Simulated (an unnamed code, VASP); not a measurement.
## Two plane-wave programs on BaSi3

```xyz
4
Lattice="4.4872 0.0000 0.0000 0.0000 4.4872 0.0000 0.0000 0.0000 4.4872" Properties=species:S:1:pos:R:3 pbc="T T T"
Ba    0.0000    0.0000    0.0000
Si    0.0000    2.2436    2.2636
Si    2.2436    2.2436    0.0000
Si    2.2436    0.0000    2.2436
```

Alike in both runs: task single point; functional PBE; k mesh 8 × 8 × 8; occupations gaussian, width 0.05 eV; no spin polarisation.

```csv
,VASP,unnamed code
version,VASP 6.6.1,unnamed code
potentials or method,"VASP PAW PBE potentials, release 64 (Ba_sv, Si)","scalar-relativistic, plane waves, PAW"
plane-wave cutoff (eV),520,420
valence electrons in the cell,22,22
```

```csv
,VASP,unnamed code,unnamed code less VASP
gap on the k mesh at the Fermi level (eV),none,none,-
pressure (GPa),0.8,0.0,-0.81
rms of the force components (eV/Å),0.034,0.032,-0.0018
```

Atom by atom the forces differ by 0.002 eV/Å (rms over components). A gap of «none» marks a metal or a gap that the smearing closes.

Spin-orbit coupling is left out, which matters for the levels of Ba.

How long it took:

|  | VASP | unnamed code |
| --- | --- | --- |
| wall time | not given | 8.4 s |
| run on | 1 core | 2 threads |
| processor | AMD EPYC 9R45 (Zen 5) | Arm Neoverse V2 |
| launch command | `mpirun -np 1 vasp_std > vasp.out` | `dft run input.yaml --threads 2 --pin off --max-ram 2662MiB --backend cpu --events-out ev --progress --plain --runs-dir out` |

Each run was timed once on a host shared with other jobs, which can slow it. A time includes anything else that the run computed. The unnamed code was a development build.
